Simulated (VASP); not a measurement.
Level of theory: PBE GGA, VASP's PBE PAW potentials (set 64) (plane waves; VASP 6.6.1).

Input for VASP

INCAR:
```
! general
SYSTEM  = NbC
PREC    = Accurate
ENCUT   = 520   ! plane-wave cut-off (eV)
LREAL   = .FALSE.   ! projection in real space or not
LASPH   = .TRUE.   ! aspherical one-centre terms

! electronic loop
EDIFF   = 1E-6
NELM    = 100   ! most electronic steps
ALGO    = Normal   ! blocked Davidson
LMAXMIX = 4

! smearing
ISMEAR  = 1   ! Methfessel-Paxton
SIGMA   = 0.1   ! width (eV)

! functional
GGA     = PE

! ions
ISIF    = 2

! output
LWAVE   = .FALSE.
LCHARG  = .FALSE.
```

KPOINTS:
```
K-points
0
gamma
 12 12 12
```

POSCAR:
```
NbC
1
    0.0000000000     2.2797000000     2.2797000000
    2.2797000000     0.0000000000     2.2797000000
    2.2797000000     2.2797000000     0.0000000000
Nb C
1 1
Direct
  0.0000000000   0.0000000000   0.0000000000
  0.5000000000   0.5000000000   0.5000000000
```

POTCAR, in this order: Nb_sv C (PBE.64 set). Program: vasp_std.

What VASP printed:

OUTCAR:
```
 ion  position               nearest neighbor table
   1  0.000  0.000  0.000-   2 2.28   2 2.28   2 2.28   2 2.28   2 2.28   2 2.28
   2  0.500  0.500  0.500-   1 2.28   1 2.28   1 2.28   1 2.28   1 2.28   1 2.28
  LATTYP: Found a face centered cubic cell.
 ALAT       =     4.5594000000
 Subroutine PRICEL returns:
 Original cell was already a primitive cell.
 Subroutine GETGRP returns: Found 48 space group operations
The static configuration has the point symmetry O_h .
The dynamic configuration has the point symmetry O_h .
 Subroutine INISYM returns: Found 48 space group operations
 Subroutine IBZKPT returns following result:
 Found     72 irreducible k-points:

 Following reciprocal coordinates:
            Coordinates               Weight
  0.000000  0.000000  0.000000      1.000000
  0.083333  0.000000  0.000000      8.000000
  0.166667  0.000000  0.000000      8.000000
  0.250000  0.000000  0.000000      8.000000
  0.333333  0.000000  0.000000      8.000000
  0.416667  0.000000  0.000000      8.000000
  0.500000  0.000000  0.000000      4.000000
  0.083333  0.083333  0.000000      6.000000
  0.166667  0.083333  0.000000     24.000000
  0.250000  0.083333  0.000000     24.000000
  0.333333  0.083333  0.000000     24.000000
  0.416667  0.083333  0.000000     24.000000
  0.500000  0.083333  0.000000     24.000000
 -0.416667  0.083333  0.000000     24.000000
 -0.333333  0.083333  0.000000     24.000000
 -0.250000  0.083333  0.000000     24.000000
 -0.166667  0.083333  0.000000     24.000000
 -0.083333  0.083333  0.000000     12.000000
  0.166667  0.166667  0.000000      6.000000
  0.250000  0.166667  0.000000     24.000000
  0.333333  0.166667  0.000000     24.000000
  0.416667  0.166667  0.000000     24.000000
  0.500000  0.166667  0.000000     24.000000
 -0.416667  0.166667  0.000000     24.000000
 -0.333333  0.166667  0.000000     24.000000
 -0.250000  0.166667  0.000000     24.000000
 -0.166667  0.166667  0.000000     12.000000
  0.250000  0.250000  0.000000      6.000000
  0.333333  0.250000  0.000000     24.000000
  0.416667  0.250000  0.000000     24.000000
  0.500000  0.250000  0.000000     24.000000
 -0.416667  0.250000  0.000000     24.000000
 -0.333333  0.250000  0.000000     24.000000
 -0.250000  0.250000  0.000000     12.000000
  0.333333  0.333333  0.000000      6.000000
  0.416667  0.333333  0.000000     24.000000
  0.500000  0.333333  0.000000     24.000000
 -0.416667  0.333333  0.000000     24.000000
 -0.333333  0.333333  0.000000     12.000000
  0.416667  0.416667  0.000000      6.000000
   k-points           NKPTS =     72   k-points in BZ     NKDIM =     72   number of bands    NBANDS=     12
   number of dos      NEDOS =    301   number of ions     NIONS =      2
   total plane-waves  NPLWV =  13824
   dimension x,y,z NGX =    24 NGY =   24 NGZ =   24
   dimension x,y,z NGXF=    48 NGYF=   48 NGZF=   48
   ions per type =               1   1
   PREC   = accura    normal or accurate (medium, high low for compatibility)
   ISTART =      0    job   : 0-new  1-cont  2-samecut
   ICHARG =      2    charge: 1-file 2-atom 10-const
   ISPIN  =      1    spin polarized calculation?
   LNONCOLLINEAR =      F non collinear calculations
   LSORBIT =      F    spin-orbit coupling
   INIWAV =      1    electr: 0-lowe 1-rand  2-diag
   ENCUT  =  520.0 eV  38.22 Ry    6.18 a.u.   5.99  5.99  5.99*2*pi/ulx,y,z
   NELM   =    100;   NELMIN=  2; NELMDL= -5     # of ELM steps
   EDIFF  = 0.1E-05   stopping-criterion for ELM
   LREAL  =      F    real-space projection
   NLSPLINE    = F    spline interpolate recip. space projectors
   LMAXMIX     =    4 max onsite mixed and CHGCAR
...
```

**OSZICAR**
```
       N       E                     dE             d eps       ncg     rms          rms(c)
DAV:   1     0.147920283493E+03    0.14792E+03   -0.92496E+03  1728   0.141E+03
DAV:   2    -0.142178710109E+02   -0.16214E+03   -0.15513E+03  1976   0.490E+02
DAV:   3    -0.237433308012E+02   -0.95255E+01   -0.91819E+01  2544   0.948E+01
DAV:   4    -0.242926795426E+02   -0.54935E+00   -0.54617E+00  2568   0.225E+01
DAV:   5    -0.243186450308E+02   -0.25965E-01   -0.25868E-01  2668   0.404E+00    0.124E+01
DAV:   6    -0.206794223188E+02    0.36392E+01   -0.20724E+01  2668   0.384E+01    0.394E+00
DAV:   7    -0.204943141756E+02    0.18511E+00   -0.10020E+00  2556   0.102E+01    0.214E+00
DAV:   8    -0.204876813505E+02    0.66328E-02   -0.13327E-01  2528   0.428E+00    0.701E-01
DAV:   9    -0.204849968456E+02    0.26845E-02   -0.18913E-02  2624   0.147E+00    0.325E-01
DAV:  10    -0.204853212489E+02   -0.32440E-03   -0.10968E-03  2412   0.447E-01    0.801E-02
DAV:  11    -0.204852918894E+02    0.29359E-04   -0.27713E-04  2504   0.144E-01    0.228E-02
DAV:  12    -0.204852929955E+02   -0.11061E-05   -0.17754E-05  2472   0.409E-02    0.703E-03
DAV:  13    -0.204852925807E+02    0.41486E-06   -0.15011E-06  1800   0.182E-02
   1 F= -.20485293E+02 E0= -.20484800E+02  d E =-.147820E-02
```

**OUTCAR**
```
------------------------ aborting loop because EDIFF is reached ----------------------------------------
  FORCE on cell =-STRESS in cart. coord.  units (eV):
  Direction    XX          YY          ZZ          XY          YZ          ZX
  --------------------------------------------------------------------------------------
  Total       -2.0305604     -2.0305604     -2.0305604     -0.0000000      0.0000000     -0.0000000
  in kB     -137.2977443   -137.2977443   -137.2977443     -0.0000000      0.0000000     -0.0000000
  external PRESSURE =    -137.2977443 kB  Pullay stress =       0.0000000 kB
  volume of cell :       23.70
      direct lattice vectors                 reciprocal lattice vectors
     0.000000000  2.279700000  2.279700000    -0.219327104  0.219327104  0.219327104
     2.279700000  0.000000000  2.279700000     0.219327104 -0.219327104  0.219327104
     2.279700000  2.279700000  0.000000000     0.219327104  0.219327104 -0.219327104
  FREE ENERGIE OF THE ION-ELECTRON SYSTEM (eV)
  ---------------------------------------------------
  free  energy   TOTEN  =       -20.4852925807 eV

  energy  without entropy=      -20.4838143851  energy(sigma->0) =      -20.48479985
```
(Selected blocks of OUTCAR.)

The compound is NbC in the rock salt structure. The cell was not relaxed at this level. The electron count is odd and the run is not spin-polarised, which forces a metal.
